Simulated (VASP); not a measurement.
# ThS2 (Fm-3m) in VASP: a series of runs

The runs below take ThS2 through single point, with PBE.

Program: VASP 6.6.1. These are calculated values, not measurements. Logs are shortened: lines on timing, memory, paths and dates and some standing lists are left out, and cuts for length are marked.

**1. The cell of the first run**

It takes space group Fm-3m (No. 225, cubic). Conventional cell: a = 7.141 Å, b = 7.141 Å, c = 7.141 Å, α = 90.00°, β = 90.00°, γ = 90.00°. Within 4.1 Å of Th (site symmetry m-3m) lie 8 S at 3.09 Å. Within 4.1 Å of S (site symmetry -43m) lie 4 Th at 3.09 Å and 6 S at 3.57 Å.

**2. Single point, PBE (30.35 Å³/atom)**

The input, INCAR:

```
  PREC = Accurate
  ENCUT = 500
  EDIFF = 1E-6
  ISMEAR = 0
  SIGMA = 0.05
  LREAL = False
  LASPH = True
  NELM = 200
  ALGO = Normal
  ISIF = 2
  LWAVE = False
  LCHARG = False
  GGA = PE
  NBANDS = 19
  GGA_COMPAT = False
  LMAXMIX = 6
```

The input, KPOINTS:

```
Automatic mesh
0
Gamma
  4 4 4
```

The input, POSCAR:

```
ThS2
1.0
    0.0000000000      3.5706349489      3.5706349489
    3.5706349489      0.0000000000      3.5706349489
    3.5706349489      3.5706349489      0.0000000000
Th S
1 2
Direct
    0.0000000000      0.0000000000      0.0000000000
    0.2500000000      0.2500000000      0.2500000000
    0.7500000000      0.7500000000      0.7500000000
```

Potentials or basis: VASP PAW PBE potentials, release 64 (Th, S).

Command:

```console
$ cat potpaw_PBE.64/Th/POTCAR potpaw_PBE.64/S/POTCAR > POTCAR
$ mpirun -np 1 vasp_std > vasp.out
```

OUTCAR:

```text
PREC = Accurate
   ENCUT = 500
   EDIFF = 1E-6
   ISMEAR = 0
   LREAL = False
   LASPH = True
   NELM = 200
   ISIF = 2
   GGA = PE

 ion  position               nearest neighbor table
   1  0.000  0.000  0.000-   3 3.09   3 3.09   3 3.09   2 3.09   3 3.09   2 3.09   2 3.09   2 3.09

   2  0.250  0.250  0.250-   1 3.09   1 3.09   1 3.09   1 3.09
   3  0.750  0.750  0.750-   1 3.09   1 3.09   1 3.09   1 3.09

  LATTYP: Found a face centered cubic cell.
 ALAT       =     7.1412698978

  Lattice vectors:

 A1 = (   0.0000000000,   3.5706349489,   3.5706349489)
 A2 = (   3.5706349489,   0.0000000000,   3.5706349489)
 A3 = (   3.5706349489,   3.5706349489,   0.0000000000)

Analysis of symmetry for initial positions (statically):
=====================================================================
 Subroutine PRICEL returns:
 Original cell was already a primitive cell.

 Routine SETGRP: Setting up the symmetry group for a
 face centered cubic supercell.

 Subroutine GETGRP returns: Found 48 space group operations
 (whereof 48 operations were pure point group operations)
 out of a pool of 48 trial point group operations.

The static configuration has the point symmetry O_h .

Analysis of symmetry for dynamics (positions and initial velocities):
=====================================================================
 Subroutine PRICEL returns:
 Original cell was already a primitive cell.

 Routine SETGRP: Setting up the symmetry group for a
 face centered cubic supercell.

 Subroutine GETGRP returns: Found 48 space group operations
 (whereof 48 operations were pure point group operations)
 out of a pool of 48 trial point group operations.

The dynamic configuration has the point symmetry O_h .

 Subroutine INISYM returns: Found 48 space group operations
 (whereof 48 operations are pure point group operations),
 and found     1 'primitive' translations

----------------------------------------------------------------------------------------

                                     Primitive cell

  volume of cell :      91.0471

  direct lattice vectors                    reciprocal lattice vectors
     0.000000000  3.570634949  3.570634949    -0.140031117  0.140031117  0.140031117
     3.570634949  0.000000000  3.570634949     0.140031117 -0.140031117  0.140031117
     3.570634949  3.570634949  0.000000000     0.140031117  0.140031117 -0.140031117

  length of vectors
     5.049640371  5.049640371  5.049640371     0.242541009  0.242541009  0.242541009

  position of ions in fractional coordinates (direct lattice)
     0.000000000  0.000000000  0.000000000
     0.250000000  0.250000000  0.250000000
     0.750000000  0.750000000  0.750000000

  ion indices of the primitive-cell ions
   primitive index   ion index
                 1           1
                 2           2
                 3           3

----------------------------------------------------------------------------------------

 KPOINTS: Automatic mesh

Automatic generation of k-mesh.
 Grid dimensions read from file:
 generate k-points for:    4    4    4

 Generating k-lattice:

  Cartesian coordinates                     Fractional coordinates (reciprocal lattice)
    -0.035007779  0.035007779  0.035007779     0.250000000  0.000000000  0.000000000
     0.035007779 -0.035007779  0.035007779     0.000000000  0.250000000  0.000000000
     0.035007779  0.035007779 -0.035007779     0.000000000  0.000000000  0.250000000

  Length of vectors
     0.060635252  0.060635252  0.060635252

  Shift w.r.t. Gamma in fractional coordinates (k-lattice)
     0.000000000  0.000000000  0.000000000

 Subroutine IBZKPT returns following result:
 ===========================================

 Found      8 irreducible k-points:

 Following reciprocal coordinates:
            Coordinates               Weight
  0.000000  0.000000  0.000000      1.000000
  0.250000  0.000000  0.000000      8.000000
  0.500000  0.000000  0.000000      4.000000
  0.250000  0.250000  0.000000      6.000000
  0.500000  0.250000  0.000000     24.000000
 -0.250000  0.250000  0.000000     12.000000
  0.500000  0.500000  0.000000      3.000000
 -0.250000  0.500000  0.250000      6.000000
   k-points           NKPTS =      8   k-points in BZ     NKDIM =      8   number of bands    NBANDS=     19
   number of dos      NEDOS =    301   number of ions     NIONS =      3
   total plane-waves  NPLWV =  64000
   dimension x,y,z NGX =    40 NGY =   40 NGZ =   40
   dimension x,y,z NGXF=    80 NGYF=   80 NGZF=   80
   ions per type =               1   2
   NGX,Y,Z   is equivalent  to a cutoff of  13.17, 13.17, 13.17 a.u.
   NGXF,Y,Z  is equivalent  to a cutoff of  26.34, 26.34, 26.34 a.u.
 SYSTEM =  unknown system
   PREC   = accura    normal or accurate (medium, high low for compatibility)
   ISTART =      0    job   : 0-new  1-cont  2-samecut
   ICHARG =      2    charge: 1-file 2-atom 10-const
   ISPIN  =      1    spin polarized calculation?
   LNONCOLLINEAR =      F non collinear calculations
   LSORBIT =      F    spin-orbit coupling
   LASPH  =      T    aspherical Exc in radial PAW
   ENCUT  =  500.0 eV  36.75 Ry    6.06 a.u.   9.21  9.21  9.21*2*pi/ulx,y,z
   NELM   =    200;   NELMIN=  2; NELMDL= -5     # of ELM steps
   EDIFF  = 0.1E-05   stopping-criterion for ELM
   LREAL  =      F    real-space projection
   EDIFFG = 0.1E-04   stopping-criterion for IOM
   NSW    =      0    number of steps for IOM
   IBRION =     -1    ionic relax: 0-MD 1-quasi-New 2-CG
   NFREE  =      0    steps in history (QN), initial steepest desc. (CG)
   ISIF   =      2    stress and relaxation
   ISYM   =      2    0-nonsym 1-usesym 2-fastsym
   POTIM  = 0.5000    time-step for ionic-motion
   TEBEG  =    0.0;   TEEND  =   0.0 temperature during run
   PSTRESS=    0.0 pullay stress
   NELECT =      24.0000    total number of electrons
   NUPDOWN=      -1.0000    fix difference up-down
   EMIN   =  10.00;   EMAX   =-10.00  energy-range for DOS
   EFERMI =   0.00;   METHOD = LEGACY
   ISMEAR =     0;   SIGMA  =   0.05  broadening in eV -4-tet -1-fermi 0-gaus
   EFERMI_NEDOS =   21; number of points for ismear=-14 and -15
   IALGO  =     38    algorithm
   IMIX   =      4    mixing-type and parameters
     AMIX     =   0.40;   BMIX     =  1.00
     AMIX_MAG =   1.60;   BMIX_MAG =  1.00
  volume/ion in A,a.u.               =      30.35       204.81
  Fermi-wavevector in a.u.,A,eV,Ry     =   1.049679  1.983605 14.991250  1.101826
  Thomas-Fermi vector in A             =   2.184651
   LORBIT       =      0    0 simple, 1 ext, 2 COOP (PROOUT), +10 PAW based schemes
   GGA     = PE    functional components
   LHFCALC =     F    Hartree Fock is set to
   AEXX    =    0.0000 exact exchange contribution
   IVDW    =     0    specifies the selected vdW correction
   LEPSILON=     F    determine dielectric tensor
   LRPA    =     F    only Hartree local field effects (RPA)
 non-spin polarized calculation
 Gauss-broadening in eV      SIGMA  =   0.05
  energy-cutoff  :      500.00
  volume of cell :       91.05
 maximum number of plane-waves:      2332
 NGX is ok and might be reduce to    40
   NGX = 19   NGY = 19   NGZ = 19

 number of electron      24.0000002 magnetization

 Free energy of the ion-electron system (eV)
  ---------------------------------------------------
  ext. energy  EPLUGINS =         0.00000000
  ---------------------------------------------------
  free energy    TOTEN  =       -21.02599136 eV

  energy without entropy =      -21.02599136  energy(sigma->0) =      -21.02599136

 E-fermi :   3.3215     XC(G=0):  -8.9074

 val. band max:        3.0275220647   @ k =   0.5000   0.5000   0.0000
 cond. band min:       5.4328454356   @ k =   0.5000   0.5000   0.0000
 fundamental gap:      2.4053233710
 Fermi energy:         3.3214549805

 k-point     1 :       0.0000    0.0000    0.0000
  band No.  band energies     occupation
      1     -36.3287      2.00000
      2     -14.0277      2.00000
      3     -14.0277      2.00000
      4     -14.0277      2.00000
      5      -8.4713      2.00000
      6      -7.1076      2.00000
      7       0.2198      2.00000
      8       0.2198      2.00000
      9       0.2198      2.00000
     10       2.8345      2.00000
     11       2.8345      2.00000
     12       2.8345      2.00000
     13       5.6080      0.00000
     14       5.6080      0.00000
     15       5.8472      0.00000
     16       5.8472      0.00000
     17       5.8472      0.00000
     18       6.0991      0.00000
     19       6.3295      0.00000

 k-point     2 :       0.2500    0.0000    0.0000
  band No.  band energies     occupation
      1     -36.3277      2.00000
      2     -14.1288      2.00000
      3     -14.0377      2.00000
      4     -14.0377      2.00000
      5      -8.1300      2.00000
      6      -7.3064      2.00000
      7       0.5124      2.00000
      8       0.5124      2.00000
      9       0.9513      2.00000
     10       2.0326      2.00000
     11       2.4269      2.00000
     12       2.4269      2.00000
     13       5.6450      0.00000
     14       5.6450      0.00000
     15       5.7890      0.00000
     16       5.8520      0.00000
     17       5.9982      0.00000
     18       5.9982      0.00000
     19       6.1344      0.00000

 k-point     3 :       0.5000    0.0000    0.0000
  band No.  band energies     occupation
      1     -36.3266      2.00000
      2     -14.2227      2.00000
      3     -14.0477      2.00000
      4     -14.0477      2.00000
      5      -7.8778      2.00000
      6      -7.3641      2.00000
      7       0.8676      2.00000
      8       0.8676      2.00000
      9       1.3257      2.00000
     10       1.6945      2.00000
     11       2.0849      2.00000
     12       2.0849      2.00000
     13       5.4339      0.00000
     14       5.6717      0.00000
     15       5.6717      0.00000
     16       5.8568      0.00000
     17       6.1629      0.00000
     18       6.1700      0.00000
     19       6.1700      0.00000

 k-point     4 :       0.2500    0.2500    0.0000
  band No.  band energies     occupation
      1     -36.3273      2.00000
      2     -14.1411      2.00000
      3     -14.0515      2.00000
      4     -14.0515      2.00000
      5      -7.9853      2.00000
      6      -7.3909      2.00000
      7       0.5810      2.00000
      8       0.5810      2.00000
      9       0.9299      2.00000
     10       1.4076      2.00000
     11       2.8999      2.00000
     12       2.8999      2.00000
     13       5.4738      0.00000
     14       5.7514      0.00000
     15       5.7812      0.00000
     16       5.7812      0.00000
     17       6.0590      0.00000
     18       6.0603      0.00000
     19       6.1072      0.00000

 k-point     5 :       0.5000    0.2500    0.0000
  band No.  band energies     occupation
      1     -36.3263      2.00000
      2     -14.1987      2.00000
      3     -14.0991      2.00000
      4     -14.0615      2.00000
      5      -7.6712      2.00000
      6      -7.4849      2.00000
      7       0.2396      2.00000
      8       0.8874      2.00000
      9       1.0386      2.00000
     10       2.2764      2.00000
     11       2.4170      2.00000
     12       2.5905      2.00000
     13       5.4531      0.00000
     14       5.6038      0.00000
     15       5.7119      0.00000
     16       5.7162      0.00000
     17       5.8676      0.00000
     18       5.9824      0.00000
     19       6.3253      0.00000

 k-point     6 :      -0.2500    0.2500    0.0000
  band No.  band energies     occupation
      1     -36.3266      2.00000
      2     -14.1670      2.00000
      3     -14.1071      2.00000
      4     -14.0477      2.00000
      5      -7.7724      2.00000
      6      -7.4636      2.00000
      7       0.5080      2.00000
      8       0.9706      2.00000
      9       1.1252      2.00000
     10       1.6873      2.00000
     11       1.9505      2.00000
     12       2.9430      2.00000
     13       5.4638      0.00000
     14       5.6580      0.00000
     15       5.6951      0.00000
     16       5.7891      0.00000
     17       5.8161      0.00000
     18       5.9291      0.00000
     19       6.2626      0.00000

 k-point     7 :       0.5000    0.5000    0.0000
  band No.  band energies     occupation
      1     -36.3259      2.00000
      2     -14.2444      2.00000
      3     -14.0752      2.00000
      4     -14.0752      2.00000
      5      -7.6362      2.00000
      6      -7.4338      2.00000
      7      -0.3906      2.00000
      8       1.2118      2.00000
      9       1.2118      2.00000
     10       2.5128      2.00000
     11       2.5128      2.00000
     12       3.0275      2.00000
     13       5.4328      0.00000
     14       5.4979      0.00000
     15       5.6340      0.00000
     16       5.6340      0.00000
     17       5.8240      0.00000
     18       6.0157      0.00000
     19       6.0157      0.00000

 k-point     8 :      -0.2500    0.5000    0.2500
  band No.  band energies     occupation
      1     -36.3259      2.00000
      2     -14.1615      2.00000
      3     -14.1615      2.00000
      4     -14.0756      2.00000
      5      -7.5321      2.00000
      6      -7.5321      2.00000
      7       0.0097      2.00000
      8       0.5900      2.00000
      9       1.7809      2.00000
     10       1.7809      2.00000
     11       2.5943      2.00000
     12       2.9289      2.00000
     13       5.4640      0.00000
     14       5.6623      0.00000
     15       5.6623      0.00000
     16       5.8091      0.00000
     17       5.8408      0.00000
     18       5.8408      0.00000
     19       6.4997      0.00000

------------------------ aborting loop because EDIFF is reached ----------------------------------------

  FORCE on cell =-STRESS in cart. coord.  units (eV):
  Direction    XX          YY          ZZ          XY          YZ          ZX
  --------------------------------------------------------------------------------------
  -------------------------------------------------------------------------------------
  Total       -6.8039763     -6.8039763     -6.8039763      0.0000000      0.0000000     -0.0000000
  in kB     -119.7311148   -119.7311148   -119.7311148      0.0000000      0.0000000     -0.0000000
  external PRESSURE =    -119.7311148 kB  Pullay stress =       0.0000000 kB

 VOLUME and BASIS-vectors are now :
 -----------------------------------------------------------------------------
  energy-cutoff  :      500.00
  volume of cell :       91.05
      direct lattice vectors                 reciprocal lattice vectors
     0.000000000  3.570634949  3.570634949    -0.140031117  0.140031117  0.140031117
     3.570634949  0.000000000  3.570634949     0.140031117 -0.140031117  0.140031117
     3.570634949  3.570634949  0.000000000     0.140031117  0.140031117 -0.140031117

 POSITION                                       TOTAL-FORCE (eV/Angst)
 -----------------------------------------------------------------------------------
      0.00000      0.00000      0.00000        -0.000000      0.000000      0.000000
      1.78532      1.78532      1.78532         0.000000      0.000000      0.000000
      5.35595      5.35595      5.35595        -0.000000     -0.000000     -0.000000
 -----------------------------------------------------------------------------------
    total drift:                               -0.000000     -0.000000      0.000000

  FREE ENERGIE OF THE ION-ELECTRON SYSTEM (eV)
  ---------------------------------------------------
  free  energy   TOTEN  =       -21.0259913646 eV

  energy  without entropy=      -21.0259913646  energy(sigma->0) =      -21.02599136
```

It took 16 s on 1 thread of Intel Xeon Platinum 8488C (Sapphire Rapids), shared host; peak memory 0.24 GiB.

Results:

```
Free energy            : -21.0260 eV
Pressure               : -12.0 GPa
Band gap on the k mesh : 2.41 eV
```

Caveat: the cell stands under tension; spin-orbit coupling is left out, which moves the levels of the heavy elements. A k mesh can miss the band edges.

(Continued in part 2 of 2.)
